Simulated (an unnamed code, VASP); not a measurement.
# HPtBr3 in VASP and in the unnamed code

File INCAR:

```
SYSTEM = HPtBr3
PREC = Accurate
ENCUT = 600
EDIFF = 1E-7
ISMEAR = 0
SIGMA = 0.1
LREAL = .False.
LASPH = .True.
NELM = 80
ALGO = Normal
ISIF = 3
LWAVE = .False.
LCHARG = .False.
GGA = PE
IBRION = 2
NSW = 100
EDIFFG = -0.01
```

Contents of KPOINTS:

```
Automatic mesh
0
Gamma
  8 8 8
  0 0 0
```

File POSCAR:

```
HPtBr3
1.0
    4.6842495200      0.0000000000      0.0000000000
    0.0000000000      4.6842495200      0.0000000000
    0.0000000000      0.0000000000      4.6842495200
H Pt Br
1 1 3
Direct
    0.5000000000      0.5000000000      0.5000000000
    0.0000000000      0.0000000000      0.0000000000
    0.5000000000      0.5000000000      0.0000000000
    0.0000000000      0.5000000000      0.5000000000
    0.5000000000      0.0000000000      0.5000000000
```

Input for the unnamed code:

```yaml
crystal:
  lattice:
    - [4.68424952, 0.0, 0.0]
    - [0.0, 4.68424952, 0.0]
    - [0.0, 0.0, 4.68424952]
  atoms:
    - { symbol: H, position: [0.5, 0.5, 0.5] }
    - { symbol: Pt, position: [0.0, 0.0, 0.0] }
    - { symbol: Br, position: [0.5, 0.5, 0.0] }
    - { symbol: Br, position: [0.0, 0.5, 0.5] }
    - { symbol: Br, position: [0.5, 0.0, 0.5] }
basis:
  ecutwfc: 420
kpoints:
  mp_grid: { grid: [8, 8, 8] }
hamiltonian:
  xc: pbe
scf:
  occupations: { method: gaussian, width: 0.1 }
output:
  forces: true
  stress: true
  eigenvalues: true
  write_density: true
  write_potential: true
  elf: true
  volumetric_format: npy
relax:
  adjacent_minimum: "off"
  f_tol: 0.01
  max_steps: 80
  cell: { stress_tol: 0.05 }
```

Change from the starting cell: species swapped into the NdCoO3 type (Pm-3m, No. 221).

Alike in both runs: task relaxation of cell and atoms; functional PBE; k mesh 8 × 8 × 8; occupations gaussian, width 0.1 eV; no spin polarisation.

|  | VASP | unnamed code |
| --- | --- | --- |
| version | VASP 6.6.1 | unnamed code |
| potentials or method | VASP PAW PBE potentials, release 64 (H, Pt, Br) | scalar-relativistic, plane waves, PAW |
| plane-wave cutoff (eV) | 600 | 420 |
| valence electrons in the cell | 32 | 40 |

|  | VASP | unnamed code | unnamed code less VASP |
| --- | --- | --- | --- |
| gap on the k mesh at the Fermi level, each at its own relaxed structure (eV) | none | none | - |
| relaxed volume (Å³/atom) | 19.34 | 19.34 | +0.006 |
| relaxed cell length with the largest relative difference (Å) | 4.590 | 4.590 | +0.0005 |
| energy change over the relaxation (meV/atom) | -9 | -9 | +0.1 |

A gap of «none» marks a metal or a gap that the smearing closes. The two sets of potentials don't hold the same shells in valence.

Spin-orbit coupling is left out, which matters for the levels of Pt.

How long it took:

|  | VASP | unnamed code |
| --- | --- | --- |
| wall time | not given | 22 s |
| run on | 1 core | 1 thread |
| processor | AMD EPYC 9R45 (Zen 5) | Arm Neoverse V1 |
| launch command | `mpirun -np 1 vasp_std > vasp.out` | `dft run input.yaml --threads 1 --pin off --max-ram 2048MiB --backend cpu --events-out ev --progress --plain --runs-dir out` |

Each time is that of a single run on a host shared with other jobs, which can slow it. The unnamed code's time covers its whole relaxation, of 4 steps. The unnamed code was a development build. These times show the scale of the cost.
